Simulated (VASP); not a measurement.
Consider the following.

```
CELL_PARAMETERS angstrom
      1.88500    -3.26492     0.00000
      1.88500     3.26492     0.00000
      0.00000     0.00000     6.14000
ATOMIC_POSITIONS crystal
  Zr 0.00000 0.00000 0.00000
  Se 0.33333 0.66667 0.25500
  Se 0.66667 0.33333 0.74500
```

Computed with PBE GGA, VASP's PBE PAW potentials (set 64) (plane waves; VASP). Settings: 400 eV cut-off, 7×7×4 Γ-centred mesh, Gaussian smearing of 0.050 eV, potentials Zr_sv Se.

Question: Give the stress tensor in GPa (positive for a compressed cell).

Answer: 
```
2.26  0.00  0.00
0.00  2.26  0.00
0.00  0.00  3.16
```
The pressure is its mean diagonal, 2.56 GPa.

The compound is ZrSe2 in the 1T layered structure. The cell was not relaxed at this level.
